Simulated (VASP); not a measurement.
# TlIn (P6_3/mmc) in VASP: single point with PBE

Aim: the single point of TlIn with PBE.

Everything below comes from runs of VASP 6.6.1. Logs are shortened: lines on timing, memory, paths and dates and some standing lists are left out, and cuts for length are marked.

**1. The structure**

It takes space group P6_3/mmc (No. 194, hexagonal). The conventional cell has a = 3.837 Å, b = 3.837 Å, c = 10.208 Å, α = 90.00°, β = 90.00°, γ = 120.00°. Tl (site symmetry -6m2) has 3 In at 2.22 Å as nearest neighbours. In (site symmetry -6m2) is surrounded by 3 Tl at 2.22 Å.

The cell was built by a generator and needn't be a form met in nature.

**2. Single point, PBE**

Contents of INCAR:

```
SYSTEM = TlIn
PREC = Accurate
ENCUT = 520
EDIFF = 1E-6
ISMEAR = 0
SIGMA = 0.1
LREAL = .False.
LASPH = .True.
NELM = 100
ALGO = Fast
ISIF = 2
LWAVE = .False.
LCHARG = .False.
GGA = PE
NBANDS = 34
```

Contents of KPOINTS:

```
Automatic mesh
0
Gamma
  6 6 2
  0 0 0
```

Contents of POSCAR:

```
TlIn
1.0
    3.8374387658      0.0000000000      0.0000000000
   -1.9187193830      3.3233194567      0.0000000000
    0.0000000000      0.0000000000     10.2084791507
Tl In
2 2
Direct
    0.3333333333      0.6666666667      0.2500000000
    0.6666666667      0.3333333333      0.7500000000
    0.3333333333      0.6666666667      0.7500000000
    0.6666666667      0.3333333333      0.2500000000
```

Potentials or basis: VASP PAW PBE potentials, release 64 (Tl_d, In_d).

Command:

```console
$ cat potpaw_PBE.64/Tl_d/POTCAR potpaw_PBE.64/In_d/POTCAR > POTCAR
$ mpirun -np 1 vasp_std > vasp.out
```

OUTCAR:

```text
SYSTEM = TlIn
   PREC = Accurate
   ENCUT = 520
   EDIFF = 1E-6
   ISMEAR = 0
   LREAL = .False.
   LASPH = .True.
   NELM = 100
   ISIF = 2
   GGA = PE

 ion  position               nearest neighbor table
   1  0.333  0.667  0.250-   4 2.22   4 2.22   4 2.22
   2  0.667  0.333  0.750-   3 2.22   3 2.22   3 2.22
   3  0.333  0.667  0.750-   2 2.22   2 2.22   2 2.22
   4  0.667  0.333  0.250-   1 2.22   1 2.22   1 2.22

  LATTYP: Found a hexagonal cell.
 ALAT       =     3.8374387658
 C/A-ratio  =     2.6602324555

  Lattice vectors:

 A1 = (   3.8374387658,   0.0000000000,   0.0000000000)
 A2 = (  -1.9187193830,   3.3233194567,   0.0000000000)
 A3 = (   0.0000000000,   0.0000000000,  10.2084791507)

Analysis of symmetry for initial positions (statically):
=====================================================================
 Subroutine PRICEL returns:
 Original cell was already a primitive cell.

 Routine SETGRP: Setting up the symmetry group for a
 hexagonal supercell.

 Subroutine GETGRP returns: Found 24 space group operations
 (whereof 12 operations were pure point group operations)
 out of a pool of 24 trial point group operations.

The static configuration has the point symmetry D_3d.
 The point group associated with its full space group is D_6h.

Analysis of symmetry for dynamics (positions and initial velocities):
=====================================================================
 Subroutine PRICEL returns:
 Original cell was already a primitive cell.

 Routine SETGRP: Setting up the symmetry group for a
 hexagonal supercell.

 Subroutine GETGRP returns: Found 24 space group operations
 (whereof 12 operations were pure point group operations)
 out of a pool of 24 trial point group operations.

The dynamic configuration has the point symmetry D_3d.
 The point group associated with its full space group is D_6h.

 Subroutine INISYM returns: Found 24 space group operations
 (whereof 12 operations are pure point group operations),
 and found     1 'primitive' translations

----------------------------------------------------------------------------------------

                                     Primitive cell

  volume of cell :     130.1891

  direct lattice vectors                    reciprocal lattice vectors
     3.837438766  0.000000000  0.000000000     0.260590477  0.150451982  0.000000000
    -1.918719383  3.323319457  0.000000000     0.000000000  0.300903965  0.000000000
     0.000000000  0.000000000 10.208479151     0.000000000  0.000000000  0.097957784

  length of vectors
     3.837438766  3.837438766 10.208479151     0.300903965  0.300903965  0.097957784

  position of ions in fractional coordinates (direct lattice)
     0.333333333  0.666666667  0.250000000
     0.666666667  0.333333333  0.750000000
     0.333333333  0.666666667  0.750000000
     0.666666667  0.333333333  0.250000000

  ion indices of the primitive-cell ions
   primitive index   ion index
                 1           1
                 2           2
                 3           3
                 4           4

----------------------------------------------------------------------------------------

 KPOINTS: Automatic mesh

Automatic generation of k-mesh.
 Grid dimensions read from file:
 generate k-points for:    6    6    2

 Generating k-lattice:

  Cartesian coordinates                     Fractional coordinates (reciprocal lattice)
     0.043431746  0.025075330  0.000000000     0.166666667  0.000000000  0.000000000
     0.000000000  0.050150661  0.000000000     0.000000000  0.166666667  0.000000000
     0.000000000  0.000000000  0.048978892     0.000000000  0.000000000  0.500000000

  Length of vectors
     0.050150661  0.050150661  0.048978892

  Shift w.r.t. Gamma in fractional coordinates (k-lattice)
     0.000000000  0.000000000  0.000000000

 Subroutine IBZKPT returns following result:
 ===========================================

 Found     14 irreducible k-points:

 Following reciprocal coordinates:
            Coordinates               Weight
  0.000000  0.000000  0.000000      1.000000
  0.166667 -0.000000  0.000000      6.000000
  0.333333 -0.000000  0.000000      6.000000
  0.500000 -0.000000  0.000000      3.000000
  0.166667  0.166667  0.000000      6.000000
  0.333333  0.166667  0.000000     12.000000
  0.333333  0.333333  0.000000      2.000000
  0.000000  0.000000  0.500000      1.000000
  0.166667 -0.000000  0.500000      6.000000
  0.333333 -0.000000  0.500000      6.000000
  0.500000 -0.000000  0.500000      3.000000
  0.166667  0.166667  0.500000      6.000000
  0.333333  0.166667  0.500000     12.000000
  0.333333  0.333333  0.500000      2.000000
   k-points           NKPTS =     14   k-points in BZ     NKDIM =     14   number of bands    NBANDS=     34
   number of dos      NEDOS =    301   number of ions     NIONS =      4
   total plane-waves  NPLWV =  72000
   dimension x,y,z NGX =    30 NGY =   30 NGZ =   80
   dimension x,y,z NGXF=    60 NGYF=   60 NGZF=  160
   ions per type =               2   2
   NGX,Y,Z   is equivalent  to a cutoff of  13.00, 13.00, 13.03 a.u.
   NGXF,Y,Z  is equivalent  to a cutoff of  25.99, 25.99, 26.06 a.u.
 SYSTEM =  TlIn
   PREC   = accura    normal or accurate (medium, high low for compatibility)
   ISTART =      0    job   : 0-new  1-cont  2-samecut
   ICHARG =      2    charge: 1-file 2-atom 10-const
   ISPIN  =      1    spin polarized calculation?
   LNONCOLLINEAR =      F non collinear calculations
   LSORBIT =      F    spin-orbit coupling
   LASPH  =      T    aspherical Exc in radial PAW
   ENCUT  =  520.0 eV  38.22 Ry    6.18 a.u.   7.14  7.14 18.98*2*pi/ulx,y,z
   NELM   =    100;   NELMIN=  2; NELMDL= -5     # of ELM steps
   EDIFF  = 0.1E-05   stopping-criterion for ELM
   LREAL  =      F    real-space projection
[... 7 lines left out ...]
   TEBEG  =    0.0;   TEEND  =   0.0 temperature during run
   PSTRESS=    0.0 pullay stress
   NELECT =      52.0000    total number of electrons
   NUPDOWN=      -1.0000    fix difference up-down
   EMIN   =  10.00;   EMAX   =-10.00  energy-range for DOS
   EFERMI =   0.00;   METHOD = LEGACY
   ISMEAR =     0;   SIGMA  =   0.10  broadening in eV -4-tet -1-fermi 0-gaus
   EFERMI_NEDOS =   21; number of points for ismear=-14 and -15
   IALGO  =     68    algorithm
   IMIX   =      4    mixing-type and parameters
     AMIX     =   0.40;   BMIX     =  1.00
     AMIX_MAG =   1.60;   BMIX_MAG =  1.00
  volume/ion in A,a.u.               =      32.55       219.64
  Fermi-wavevector in a.u.,A,eV,Ry     =   1.205640  2.278330 19.777000  1.453568
  Thomas-Fermi vector in A             =   2.341331
   LORBIT       =      0    0 simple, 1 ext, 2 COOP (PROOUT), +10 PAW based schemes
   GGA     = PE    functional components
   LHFCALC =     F    Hartree Fock is set to
   AEXX    =    0.0000 exact exchange contribution
   IVDW    =     0    specifies the selected vdW correction
   LEPSILON=     F    determine dielectric tensor
   LRPA    =     F    only Hartree local field effects (RPA)
 non-spin polarized calculation
 RMM-DIIS sequential band-by-band and
 Gauss-broadening in eV      SIGMA  =   0.10
  energy-cutoff  :      520.00
  volume of cell :      130.19
 maximum number of plane-waves:      3543
 NGX is ok and might be reduce to    30
   NGX = 15   NGY = 15   NGZ = 37

 number of electron      51.9999986 magnetization

 Free energy of the ion-electron system (eV)
  ---------------------------------------------------
  ext. energy  EPLUGINS =         0.00000000
  ---------------------------------------------------
  free energy    TOTEN  =         6.41575161 eV

  energy without entropy =        6.43649190  energy(sigma->0) =        6.42612175

 E-fermi :   5.1923     XC(G=0):  -8.5862

 val. band max:        5.1703334248   @ k =   0.5000  -0.0000   0.0000
 cond. band min:       5.2267352059   @ k =   0.1667   0.1667   0.0000
 fundamental gap:      0.0564017811
 Fermi energy:         5.1922687885

 k-point     1 :       0.0000    0.0000    0.0000
  band No.  band energies     occupation
      1     -11.5985      2.00000
      2     -11.5980      2.00000
      3     -11.2122      2.00000
      4     -11.2122      2.00000
      5     -11.2122      2.00000
      6     -11.2122      2.00000
[... 26 lines left out ...]
     33      12.6560      0.00000
     34      13.0226      0.00000

 k-point     2 :       0.1667   -0.0000    0.0000
  band No.  band energies     occupation
      1     -11.6873      2.00000
      2     -11.6871      2.00000
      3     -11.4410      2.00000
      4     -11.4410      2.00000
      5     -11.2998      2.00000
      6     -11.2994      2.00000
[... 26 lines left out ...]
     33      12.5592      0.00000
     34      13.8922      0.00000

 k-point     3 :       0.3333   -0.0000    0.0000
  band No.  band energies     occupation
      1     -12.0253      2.00000
      2     -12.0252      2.00000
      3     -11.7895      2.00000
      4     -11.7894      2.00000
      5     -11.2249      2.00000
      6     -11.2243      2.00000
[... 26 lines left out ...]
     33      10.8561      0.00000
     34      12.7847      0.00000
[... 334 lines left out ...]
 k-point    13 :       0.3333    0.1667    0.5000
  band No.  band energies     occupation
      1     -12.3275      2.00000
      2     -12.3275      2.00000
      3     -11.7527      2.00000
      4     -11.7527      2.00000
      5     -11.1918      2.00000
      6     -11.1918      2.00000
[... 26 lines left out ...]
     33      12.3408      0.00000
     34      12.5541      0.00000

 k-point    14 :       0.3333    0.3333    0.5000
  band No.  band energies     occupation
      1     -12.4883      2.00000
      2     -12.4883      2.00000
      3     -11.6965      2.00000
      4     -11.6965      2.00000
      5     -11.1859      2.00000
      6     -11.1859      2.00000
[... 26 lines left out ...]
     33      13.6381      0.00000
     34      13.8537      0.00000

------------------------ aborting loop because EDIFF is reached ----------------------------------------

  FORCE on cell =-STRESS in cart. coord.  units (eV):
  Direction    XX          YY          ZZ          XY          YZ          ZX
  --------------------------------------------------------------------------------------
  -------------------------------------------------------------------------------------
  Total       70.2424062     70.2424062     -0.6796512     -0.0000000      0.0000000      0.0000000
  in kB      864.4410214    864.4410214     -8.3641549     -0.0000000      0.0000000      0.0000000
  external PRESSURE =     573.5059626 kB  Pullay stress =       0.0000000 kB

 VOLUME and BASIS-vectors are now :
 -----------------------------------------------------------------------------
  energy-cutoff  :      520.00
  volume of cell :      130.19
      direct lattice vectors                 reciprocal lattice vectors
     3.837438766  0.000000000  0.000000000     0.260590477  0.150451982  0.000000000
    -1.918719383  3.323319457  0.000000000     0.000000000  0.300903965  0.000000000
     0.000000000  0.000000000 10.208479151     0.000000000  0.000000000  0.097957784

 POSITION                                       TOTAL-FORCE (eV/Angst)
 -----------------------------------------------------------------------------------
     -0.00000      2.21555      2.55212         0.000000     -0.000000     -0.000000
      1.91872      1.10777      7.65636        -0.000000      0.000000     -0.000000
     -0.00000      2.21555      7.65636         0.000000      0.000000      0.000000
      1.91872      1.10777      2.55212         0.000000     -0.000000     -0.000000
 -----------------------------------------------------------------------------------
    total drift:                               -0.000000      0.000000      0.000000

  FREE ENERGIE OF THE ION-ELECTRON SYSTEM (eV)
  ---------------------------------------------------
  free  energy   TOTEN  =         6.4157516120 eV

  energy  without entropy=        6.4364918965  energy(sigma->0) =        6.42612175
```

Run time: 67 s. Hardware: 1 thread of Intel Xeon Platinum 8488C (Sapphire Rapids), shared host; peak memory 0.27 GiB.

What came out:

* Free energy: 6.4158 eV
* Pressure: 57.4 GPa
* Band gap on the k mesh: none (metal or under the smearing width)

Levels at points of the mesh, in eV from the Fermi level:
| k point | band 22 | band 23 | band 24 | band 25 | band 26 | band 27 | band 28 | band 29 | band 30 | band 31 |
| --- | --- | --- | --- | --- | --- | --- | --- | --- | --- | --- |
| (0.00, 0.00, 0.00) | -10.59 | -3.29 | -2.07 | 2.72 | 3.78 | 3.78 | 3.90 | 3.90 | 6.41 | 6.87 |
| (0.50, 0.00, 0.00) | -7.60 | -6.06 | -6.00 | -0.19 | -0.11 | -0.02 | 1.23 | 2.02 | 3.80 | 4.84 |
| (0.00, 0.00, 0.50) | -10.66 | -2.76 | -2.76 | 3.84 | 3.84 | 3.84 | 3.84 | 4.31 | 4.31 | 6.78 |
| (0.50, 0.00, 0.50) | -7.63 | -6.03 | -6.03 | -0.15 | -0.15 | 0.52 | 0.52 | 2.65 | 2.65 | 5.00 |

Caveat: the pressure on the cell as given is tens of GPa. Spin-orbit coupling is left out, which matters for the levels of Tl.
